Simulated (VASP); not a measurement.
All values below come from r2SCAN meta-GGA, VASP's PBE PAW potentials (set 64) (plane waves; VASP 6.6.1). For the first row: Settings: 400 eV cut-off, 6×6×6 Γ-centred mesh, tetrahedra with Blöchl corrections, potentials W_sv Se.

| system | energy (eV/atom) |
|---|---|
| WSe$_{2}$ (hypothetical pyrite-type structure, relaxed, space group Pa-3; real WSe$_{2}$ is layered) | -26.5717 |
| W (bcc) | -51.3529 |
| Se (trig) | -14.3080 |

The references are the elements' solids at the same level; no temperature or zero-point terms are added.   Spin-orbit coupling is left out, which shifts such energies by up to tenths of an eV for the heavy elements here.

Question: What is the formation energy per atom of WSe$_{2}$ in this hypothetical pyrite-type structure?

Answer: The references average (4×(-51.3529) + 8×(-14.3080))/12 = -26.6563 eV, so the formation energy is -26.5717 − (-26.6563) = 0.085 eV/atom.
